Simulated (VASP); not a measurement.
# Cr in VASP: single point with PBE

Aim: the single point of Cr with PBE.

Program: VASP 6.6.1. These are calculated values, not measurements. Logs are shortened: lines on timing, memory, paths and dates and some standing lists are left out, and cuts for length are marked.

## (1) The cell of the first run

The cell holds a slab with vacuum, 2 atoms: a = 5.428 Å, b = 3.838 Å, c = 14.000 Å, α = 90.00°, β = 90.00°, γ = 45.00°.

## (2) Single point, PBE, collinear spin, antiferromagnetic start

INCAR

```
SYSTEM = Cr
ALGO     = Normal         ! electronic algorithm
EDIFF    = 1E-6           ! SCF threshold, eV
ENCUT    = 520            ! plane-wave cutoff, eV
GGA      = PE             ! functional
ISIF     = 2              ! what is computed and relaxed
ISMEAR   = -1             ! smearing method
ISPIN    = 2              ! spin polarisation
LASPH    = .True.         ! aspherical terms in the spheres
LCHARG   = .False.        ! write CHGCAR
LMAXMIX  = 4              ! l up to which the mixer works
LORBIT   = 11             ! projections on sites
LREAL    = .False.        ! projectors in reciprocal space
LWAVE    = .False.        ! write WAVECAR
MAGMOM   = 2.5 -2.5       ! initial moments
NBANDS   = 23             ! bands
NELM     = 150            ! most SCF steps
PREC     = Accurate       ! precision mode
SIGMA    = 0.05           ! smearing width, eV
```

KPOINTS

```
k-points
0
Gamma
  8 16 1
  0 0 0
```

POSCAR

```
Cr
1.0
    5.4280000000      0.0000000000      0.0000000000
    2.7140000000      2.7140000000      0.0000000000
    0.0000000000      0.0000000000     14.0000000000
Cr
2
Direct
    0.0000000000      0.0000000000      0.5000000000
    0.5000000000      0.0000000000      0.5000000000
```

Potentials or basis: VASP PAW PBE potentials, release 64 (Cr_pv).

Started as:

```bash
$ cat potpaw_PBE.64/Cr_pv/POTCAR > POTCAR
$ mpirun -np 1 vasp_std > vasp.out
```

OUTCAR:

```text
SYSTEM = Cr
   EDIFF = 1E-6
   ENCUT = 520
   GGA = PE
   ISIF = 2
   ISMEAR = -1
   ISPIN = 2
   LASPH = .True.
   LORBIT = 11
   LREAL = .False.
   NELM = 150
   PREC = Accurate

 ion  position               nearest neighbor table
   1  0.000  0.000  0.500-   2 2.71   2 2.71   2 2.71   2 2.71
   2  0.500  0.000  0.500-   1 2.71   1 2.71   1 2.71   1 2.71

  LATTYP: Found a simple tetragonal cell.
 ALAT       =     3.8381756083
 C/A-ratio  =     3.6475662994

  Lattice vectors:

 A1 = (   2.7140000000,  -2.7140000000,   0.0000000000)
 A2 = (   2.7140000000,   2.7140000000,   0.0000000000)
 A3 = (   0.0000000000,   0.0000000000,  14.0000000000)

Analysis of symmetry for initial positions (statically):
=====================================================================
 Subroutine PRICEL returns following result:

  LATTYP: Found a simple tetragonal cell.
 ALAT       =     2.7140000000
 C/A-ratio  =     5.1584377303

  Lattice vectors:

 A1 = (   0.0000000000,  -2.7140000000,   0.0000000000)
 A2 = (   2.7140000000,   0.0000000000,   0.0000000000)
 A3 = (   0.0000000000,   0.0000000000,  14.0000000000)

   2 primitive cells build up your supercell.

 Routine SETGRP: Setting up the symmetry group for a
 simple tetragonal supercell.

 Subroutine GETGRP returns: Found 16 space group operations
 (whereof 16 operations were pure point group operations)
 out of a pool of 16 trial point group operations.

The static configuration has the point symmetry D_4h.

Analysis of symmetry for dynamics (positions and initial velocities):
=====================================================================
 Subroutine PRICEL returns following result:

  LATTYP: Found a simple tetragonal cell.
 ALAT       =     2.7140000000
 C/A-ratio  =     5.1584377303

  Lattice vectors:

 A1 = (   0.0000000000,  -2.7140000000,   0.0000000000)
 A2 = (   2.7140000000,   0.0000000000,   0.0000000000)
 A3 = (   0.0000000000,   0.0000000000,  14.0000000000)

   2 primitive cells build up your supercell.

 Routine SETGRP: Setting up the symmetry group for a
 simple tetragonal supercell.

 Subroutine GETGRP returns: Found 16 space group operations
 (whereof 16 operations were pure point group operations)
 out of a pool of 16 trial point group operations.

The dynamic configuration has the point symmetry D_4h.

Analysis of structural, dynamic, and magnetic symmetry:
=====================================================================
 Subroutine PRICEL returns following result:

  LATTYP: Found a simple tetragonal cell.
 ALAT       =     2.7140000000
 C/A-ratio  =     5.1584377303

  Lattice vectors:

 A1 = (   0.0000000000,  -2.7140000000,   0.0000000000)
 A2 = (   2.7140000000,   0.0000000000,   0.0000000000)
 A3 = (   0.0000000000,   0.0000000000,  14.0000000000)

   2 primitive cells build up your supercell.

 Routine SETGRP: Setting up the symmetry group for a
 simple tetragonal supercell.

 Subroutine GETGRP returns: Found 16 space group operations
 (whereof 16 operations were pure point group operations)
 out of a pool of 16 trial point group operations.

The overall configuration has the point symmetry D_4h.

 Subroutine INISYM returns: Found 16 space group operations
 (whereof 16 operations are pure point group operations),
 and found     2 'primitive' translations

----------------------------------------------------------------------------------------

                                     Primitive cell

  volume of cell :     103.1211

  direct lattice vectors                    reciprocal lattice vectors
     0.000000000 -2.714000000  0.000000000     0.000000000 -0.368459838  0.000000000
     2.714000000  0.000000000  0.000000000     0.368459838  0.000000000  0.000000000
     0.000000000  0.000000000 14.000000000     0.000000000  0.000000000  0.071428571

  length of vectors
     2.714000000  2.714000000 14.000000000     0.368459838  0.368459838  0.071428571

  position of ions in fractional coordinates (direct lattice)
     0.000000000  0.000000000  0.500000000

  ion indices of the primitive-cell ions
   primitive index   ion index
                 1           1

----------------------------------------------------------------------------------------

 KPOINTS: k-points

Automatic generation of k-mesh.
 Grid dimensions read from file:
 generate k-points for:    8   16    1

 Generating k-lattice:

  Cartesian coordinates                     Fractional coordinates (reciprocal lattice)
     0.023028740 -0.023028740  0.000000000     0.125000000  0.000000000  0.000000000
     0.000000000  0.023028740  0.000000000     0.000000000  0.062500000  0.000000000
     0.000000000  0.000000000  0.071428571     0.000000000  0.000000000  1.000000000

  Length of vectors
     0.032567556  0.023028740  0.071428571

  Shift w.r.t. Gamma in fractional coordinates (k-lattice)
     0.000000000  0.000000000  0.000000000

 Subroutine IBZKPT returns following result:
 ===========================================

 Found     25 irreducible k-points:

 Following reciprocal coordinates:
            Coordinates               Weight
  0.000000  0.000000  0.000000      1.000000
  0.125000  0.000000  0.000000      4.000000
  0.250000  0.000000  0.000000      4.000000
  0.375000  0.000000  0.000000      4.000000
  0.500000  0.000000  0.000000      2.000000
  0.000000  0.062500  0.000000      4.000000
[... 16 lines left out ...]
 -0.125000  0.375000  0.000000      4.000000
  0.000000  0.437500  0.000000      4.000000
   k-points           NKPTS =     25   k-points in BZ     NKDIM =     25   number of bands    NBANDS=     23
   number of dos      NEDOS =    301   number of ions     NIONS =      2
   total plane-waves  NPLWV = 129600
   dimension x,y,z NGX =    40 NGY =   30 NGZ =  108
   dimension x,y,z NGXF=    80 NGYF=   60 NGZF=  216
   ions per type =               2
   NGX,Y,Z   is equivalent  to a cutoff of  12.25, 12.99, 12.82 a.u.
   NGXF,Y,Z  is equivalent  to a cutoff of  24.50, 25.99, 25.65 a.u.
 SYSTEM =  Cr
   PREC   = accura    normal or accurate (medium, high low for compatibility)
   ISTART =      0    job   : 0-new  1-cont  2-samecut
   ICHARG =      2    charge: 1-file 2-atom 10-const
   ISPIN  =      2    spin polarized calculation?
   LNONCOLLINEAR =      F non collinear calculations
   LSORBIT =      F    spin-orbit coupling
   LASPH  =      T    aspherical Exc in radial PAW
   ENCUT  =  520.0 eV  38.22 Ry    6.18 a.u.  10.09  7.14 26.03*2*pi/ulx,y,z
   NELM   =    150;   NELMIN=  2; NELMDL= -5     # of ELM steps
   EDIFF  = 0.1E-05   stopping-criterion for ELM
   LREAL  =      F    real-space projection
   EDIFFG = 0.1E-04   stopping-criterion for IOM
   NSW    =      0    number of steps for IOM
   IBRION =     -1    ionic relax: 0-MD 1-quasi-New 2-CG
   NFREE  =      0    steps in history (QN), initial steepest desc. (CG)
   ISIF   =      2    stress and relaxation
   ISYM   =      2    0-nonsym 1-usesym 2-fastsym
   POTIM  = 0.5000    time-step for ionic-motion
   TEBEG  =    0.0;   TEEND  =   0.0 temperature during run
   PSTRESS=    0.0 pullay stress
   NELECT =      24.0000    total number of electrons
   NUPDOWN=      -1.0000    fix difference up-down
   EMIN   =  10.00;   EMAX   =-10.00  energy-range for DOS
   EFERMI =   0.00;   METHOD = LEGACY
   ISMEAR =    -1;   SIGMA  =   0.05  broadening in eV -4-tet -1-fermi 0-gaus
   EFERMI_NEDOS =   21; number of points for ismear=-14 and -15
   IALGO  =     38    algorithm
   IMIX   =      4    mixing-type and parameters
     AMIX     =   0.40;   BMIX     =  1.00
     AMIX_MAG =   1.60;   BMIX_MAG =  1.00
  volume/ion in A,a.u.               =     103.12       695.90
  Fermi-wavevector in a.u.,A,eV,Ry     =   0.799256  1.510375  8.691544  0.638810
  Thomas-Fermi vector in A             =   1.906325
   LORBIT       =     11    0 simple, 1 ext, 2 COOP (PROOUT), +10 PAW based schemes
   GGA     = PE    functional components
   LHFCALC =     F    Hartree Fock is set to
   AEXX    =    0.0000 exact exchange contribution
   IVDW    =     0    specifies the selected vdW correction
   LEPSILON=     F    determine dielectric tensor
   LRPA    =     F    only Hartree local field effects (RPA)
 spin polarized calculation
  energy-cutoff  :      520.00
  volume of cell :      206.24
 maximum number of plane-waves:      5576
   NGX = 21   NGY = 15   NGZ = 53

 number of electron      24.0000001 magnetization      -0.0000000

 number of electron      24.0000001 magnetization       0.0000000

 Free energy of the ion-electron system (eV)
  ---------------------------------------------------
  ext. energy  EPLUGINS =         0.00000000
  ---------------------------------------------------
  free energy    TOTEN  =       -14.69597914 eV

  energy without entropy =      -14.68855895  energy(sigma->0) =      -14.69226905

 E-fermi :  -2.3826     XC(G=0):  -3.1181

 val. band max:       -2.4243679764   @ k =  -0.2500   0.2500   0.0000
 cond. band min:      -2.3271781781   @ k =  -0.2500   0.2500   0.0000
 fundamental gap:      0.0971897983
 Fermi energy:        -2.3826308048

 spin component 1

 k-point     1 :       0.0000    0.0000    0.0000
  band No.  band energies     occupation
      1     -45.8500      1.00000
      2     -45.8500      1.00000
      3     -45.7852      1.00000
      4     -42.2447      1.00000
      5     -42.2447      1.00000
      6     -41.8594      1.00000
[... 15 lines left out ...]
     22       3.6987      0.00000
     23       3.6987      0.00000

 k-point     2 :       0.1250    0.0000    0.0000
  band No.  band energies     occupation
      1     -45.8502      1.00000
      2     -45.8495      1.00000
      3     -45.7851      1.00000
      4     -42.2463      1.00000
      5     -42.2454      1.00000
      6     -41.8594      1.00000
[... 15 lines left out ...]
     22       3.4139      0.00000
     23       4.2504      0.00000
[... 544 lines left out ...]
     22       3.5790      0.00000
     23       4.3338      0.00000

 k-point    24 :       0.0000    0.4375    0.0000
  band No.  band energies     occupation
      1     -45.8559      1.00000
      2     -45.8553      1.00000
      3     -45.7844      1.00000
      4     -42.2489      1.00000
      5     -42.2481      1.00000
      6     -41.8588      1.00000
[... 15 lines left out ...]
     22       3.8134      0.00000
     23       4.3338      0.00000

 [... further k-points ...]

 spin component 2

 k-point     1 :       0.0000    0.0000    0.0000
  band No.  band energies     occupation
      1     -45.8500      1.00000
      2     -45.8500      1.00000
      3     -45.7852      1.00000
      4     -42.2447      1.00000
      5     -42.2447      1.00000
      6     -41.8594      1.00000
[... 15 lines left out ...]
     22       3.6987      0.00000
     23       3.6987      0.00000

 k-point     2 :       0.1250    0.0000    0.0000
  band No.  band energies     occupation
      1     -45.8502      1.00000
      2     -45.8495      1.00000
      3     -45.7851      1.00000
      4     -42.2463      1.00000
      5     -42.2454      1.00000
      6     -41.8594      1.00000
[... 15 lines left out ...]
     22       3.4139      0.00000
     23       4.2504      0.00000
[... 544 lines left out ...]
     22       3.5790      0.00000
     23       4.3338      0.00000

 k-point    24 :       0.0000    0.4375    0.0000
  band No.  band energies     occupation
      1     -45.8559      1.00000
      2     -45.8553      1.00000
      3     -45.7844      1.00000
      4     -42.2489      1.00000
      5     -42.2481      1.00000
      6     -41.8588      1.00000
[... 15 lines left out ...]
     22       3.8134      0.00000
     23       4.3338      0.00000

 [... further k-points ...]
[... 5 lines left out ...]
  --------------------------------------------------------------------------------------
  -------------------------------------------------------------------------------------
  Total       -3.0699234     -3.0699234     -0.0150266      0.0000000      0.0000000     -0.0000000
  in kB      -23.8484633    -23.8484633     -0.1167333      0.0000000      0.0000000     -0.0000000
  external PRESSURE =     -15.9378867 kB  Pullay stress =       0.0000000 kB

 VOLUME and BASIS-vectors are now :
 -----------------------------------------------------------------------------
  energy-cutoff  :      520.00
  volume of cell :      206.24
      direct lattice vectors                 reciprocal lattice vectors
     5.428000000  0.000000000  0.000000000     0.184229919 -0.184229919  0.000000000
     2.714000000  2.714000000  0.000000000     0.000000000  0.368459838  0.000000000
     0.000000000  0.000000000 14.000000000     0.000000000  0.000000000  0.071428571

 POSITION                                       TOTAL-FORCE (eV/Angst)
 -----------------------------------------------------------------------------------
      0.00000      0.00000      7.00000         0.000000      0.000000     -0.000000
      2.71400      0.00000      7.00000        -0.000000      0.000000      0.000000
 -----------------------------------------------------------------------------------
    total drift:                               -0.000000      0.000000      0.000000

  FREE ENERGIE OF THE ION-ELECTRON SYSTEM (eV)
  ---------------------------------------------------
  free  energy   TOTEN  =       -14.6959791418 eV

  energy  without entropy=      -14.6885589491  energy(sigma->0) =      -14.69226905

 total charge

# of ion       s       p       d       tot
------------------------------------------
    1        0.323   6.068   4.153  10.544
    2        0.323   6.068   4.153  10.544
--------------------------------------------------
tot          0.646  12.137   8.305  21.088

 magnetization (x)

# of ion       s       p       d       tot
------------------------------------------
    1        0.089  -0.014   3.681   3.756
    2       -0.089   0.014  -3.681  -3.756
--------------------------------------------------
tot          0.000   0.000   0.000   0.000
```

Run time: 7.1 min. Hardware: 1 thread of Intel Xeon Platinum 8259CL at 2.50GHz (Skylake/Cascade Lake), shared host; peak memory 0.52 GiB.

What came out:

```yaml
Free_energy: -14.6960 eV
Band_gap_on_the_k_mesh: 0.10 eV
Net_moment: 0.00 μB per cell
Site_moments: Cr +3.76, -3.76 μB
Valence_electrons_inside_the_program's_atomic_spheres: Cr 10.54
```
